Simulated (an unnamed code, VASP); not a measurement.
# Ta2O5: VASP beside the unnamed code, part 2 of 2

Aim: how closely do two programs agree when they are given the same cell, functional and k mesh? Of the first pair: The structure shown is frame 381 of the unnamed code's trajectory.

VASP 6.6.1 and the unnamed code.

So far. Step 6 (VASP: single point, r2SCAN, pair 2): The run ends at a pressure of -0.04 GPa, with forces up to 2.6 eV/Å.

**7. Comparison**

What differs besides the data sets and the points named for the pairs above, as far as they apply: the data sets hold 784 valence electrons in the unnamed code (on its default PAW (the set named soft_2) files) and 728 in VASP. Total energies have different zeros and are not compared.

Forces on 8 of the 98 atoms, those with the largest forces and the largest differences (eV/Å; atoms numbered as in POSCAR):

```
atom         unnamed x, y, z            VASP x, y, z
  O3    0.759, 1.289, -1.118    0.915, 1.356, -1.097
 O21   -0.032, 0.398, -0.836    0.103, 0.438, -1.076
 O60   0.070, -0.906, -2.076   0.049, -0.944, -2.205
Ta79  -0.891, -1.550, -1.516  -0.918, -1.684, -1.574
Ta80   -2.069, -0.328, 0.948   -2.062, -0.466, 1.082
Ta83    0.951, -1.600, 0.406    0.864, -1.713, 0.650
Ta87    -1.210, 1.788, 0.834    -1.276, 2.073, 0.818
Ta90   0.384, -1.887, -0.410   0.487, -1.842, -0.389
```

The forces differ by 82 meV/Å r.m.s., which is 11.2 % of the r.m.s. force of 0.726 eV/Å (both taken over all components).

**8. The unnamed code: dynamics, r2SCAN**

One frame of this run of dynamics is then solved in both programs, so the motion causes no difference.

The structure compared here is frame 890 of the unnamed code's trajectory.

This is the run of step 2 again, met here at its other cell.

**9. VASP: single point, r2SCAN, pair 3**

The same cell, functional, mesh and smearing now go to VASP, with its own data sets.

The input, INCAR:

```
SYSTEM = Ta2O5
PREC = Accurate
ENCUT = 580
EDIFF = 1E-06
NELM = 120
ISMEAR = -1
SIGMA = 0.05
LREAL = Auto
ALGO = Normal
METAGGA = R2SCAN
LASPH = .TRUE.
NBANDS = 432
LORBIT = 11
LWAVE = .FALSE.
LCHARG = .FALSE.
ISIF = 2
GGA_COMPAT = .FALSE.
EFERMI = MIDGAP
LMIXTAU = .TRUE.
```

The input, POSCAR:

```
Ta2O5
1.0
   11.1116000000      0.0000000000      0.0000000000
    0.0000000000     11.1116000000      0.0000000000
    0.0000000000      0.0000000000     11.1116000000
O Ta
70 28
Direct
    0.0747867094      0.8432628964      0.7163684798
    0.5389862846      0.9608877209      0.2850174592
    0.4785989416      0.4419705533      0.2306598510
    0.4672594406      0.9975701069      0.5198171280
    0.8787213363      0.6833399330      0.3855430361
    0.9854566399      0.5405162173      0.7916951654
    0.7412973829      0.5949638216      0.5405162173
    0.0858562223      0.0899060441      0.3664638756
    0.0736167609      0.5994636236      0.1242845315
    0.7787357356      0.8865509918      0.3947226322
    0.7621764642      0.8045645992      0.6187227762
    0.9029302711      0.1895316606      0.5577954570
    0.2320997876      0.4695093416      0.5715648511
    0.5559055402      0.2634184096      0.5762446452
    0.4603297455      0.6985492638      0.7496670147
    0.7295079017      0.8940206631      0.1085352245
    0.7307678462      0.3656539112      0.4329709493
    0.7930451060      0.3643939667      0.6676806221
    0.5317866014      0.5545555996      0.5916339681
    0.3700637172      0.1808020447      0.7130386263
    0.0763166421      0.2373195579      0.0692969509
    0.2462291659      0.3784333489      0.1014255373
    0.1930415062      0.5279167717      0.9459483783
    0.8179740091      0.0946758343      0.9671874438
    0.3061665287      0.8942006552      0.7679362108
    0.1263544404      0.0731667807      0.6811800281
    0.4677094208      0.9935562835      0.9990460420
    0.1271644048      0.7565067137      0.9262392455
    0.5752546888      0.2006911696      0.8963605601
    0.7232981749      0.1329241513      0.3997624105
[... 62 atom lines left out ...]
    0.0123654559      0.6854098420      0.2608985205
    0.7844054862      0.5208970805      0.3930127074
    0.8583822312      0.4577198603      0.0793765074
    0.1482234782      0.3626840419      0.9625976457
    0.9112099068      0.9471183268      0.0511177508
    0.4381907196      0.8510925519      0.8623420569
```

The input, KPOINTS:

```
Automatic mesh
0
Gamma
1 1 1
0 0 0
```

Potentials, in the order of the species: O and Ta_pv (PBE family, release 64).

Run with:

```
$ export OMP_NUM_THREADS=3
$ mpirun -np 1 vasp_gam
```

The log of the run:

```text
[... set-up lines as in an earlier step ...]
 entering main loop
       N       E                     dE             d eps       ncg     rms          rms(c)
DAV:   1     0.858249405713E+04    0.85825E+04   -0.49555E+05   864   0.199E+03
DAV:   2    -0.138244517325E+04   -0.99649E+04   -0.95671E+04  1000   0.565E+02
DAV:   3    -0.246674086816E+04   -0.10843E+04   -0.10752E+04   952   0.180E+02
DAV:   4    -0.250004224607E+04   -0.33301E+02   -0.33134E+02  1016   0.328E+01
[...]
DAV:  18    -0.206390948357E+04   -0.40371E-05   -0.46820E-06   888   0.489E-03    0.339E-03
DAV:  19    -0.206390948597E+04   -0.23980E-05   -0.15253E-06   576   0.294E-03    0.138E-03
DAV:  20    -0.206390948677E+04   -0.79820E-06   -0.69632E-07   528   0.156E-03
   1 F= -.20639095E+04 E0= -.20639095E+04  d E =-.204833E-13
```

Parts of OUTCAR (step 9):

```text
  FREE ENERGIE OF THE ION-ELECTRON SYSTEM (eV)
  ---------------------------------------------------
  free  energy   TOTEN  =     -2063.9094867695 eV

  energy  without entropy=    -2063.9094867695  energy(sigma->0) =    -2063.90948677

[... 1 part as in an earlier step ...]
```

The run ends at a pressure of -0.93 GPa, with forces up to 2.3 eV/Å.

**10. Differences**

What differs besides the data sets and the points named for the pairs above, as far as they apply: the data sets hold 784 valence electrons in the unnamed code (on its default PAW (the set named soft_2) files) and 728 in VASP. Total energies have different zeros and are not compared.

Forces on 8 of the 98 atoms, those with the largest forces and the largest differences (eV/Å; atoms numbered as in POSCAR):

```
atom        unnamed x, y, z           VASP x, y, z
 O29    1.651, 0.510, 1.395    1.668, 0.537, 1.321
 O66   1.285, 1.264, -0.014    1.447, 1.331, 0.123
Ta72  -0.834, 0.585, -1.747  -0.951, 0.471, -1.923
Ta73    1.293, 1.626, 0.447    1.312, 1.693, 0.400
Ta83  0.107, -2.026, -0.650  0.144, -2.234, -0.513
Ta94  -1.216, 0.332, -1.656  -1.092, 0.328, -1.710
Ta95  -1.636, 0.179, -1.211  -1.676, 0.233, -1.057
Ta98   0.439, -0.719, 0.175   0.684, -0.721, 0.116
```

The forces differ by 77 meV/Å r.m.s., which is 11.9 % of the r.m.s. force of 0.651 eV/Å (both taken over all components).

**11. What came out**

```yaml
r_m_s_force_difference_single_point_r2scan_pair_1: 12 % of the r.m.s. force
r_m_s_force_difference_single_point_r2scan_pair_2: 11 % of the r.m.s. force
r_m_s_force_difference_single_point_r2scan_pair_3: 12 % of the r.m.s. force
```

The r.m.s. force difference is 12 % of the r.m.s. force (single point, r2SCAN, pair 3), beyond the 3 % picked in this series as the mark of a large difference. The data sets hold unlike numbers of valence electrons (784 in the unnamed code and 728 in VASP), so part of the differences may come from the potentials. What causes the difference of the single point, r2SCAN, pair 1 pair stays open here. What causes the difference of the single point, r2SCAN, pair 2 pair stays open here. What causes the difference of the single point, r2SCAN, pair 3 pair stays open here. How closely two codes agree says nothing of how well the functional describes the real material.

[Lines on the potential files, build, host, timing and source positions are cut from VASP's logs without a mark.]

[Logs are printed without paths, hosts, clocks, repeated set-up lines and the standing remarks that a program may print on its own settings, such as how far it seeks lower states.]

[Hosts, paths, dates, database ids (printed as entryN), source tags and the programs' standing remarks are cut or masked in the printed files.]

[VASP runs that did not converge can be left out without a line of their own.]
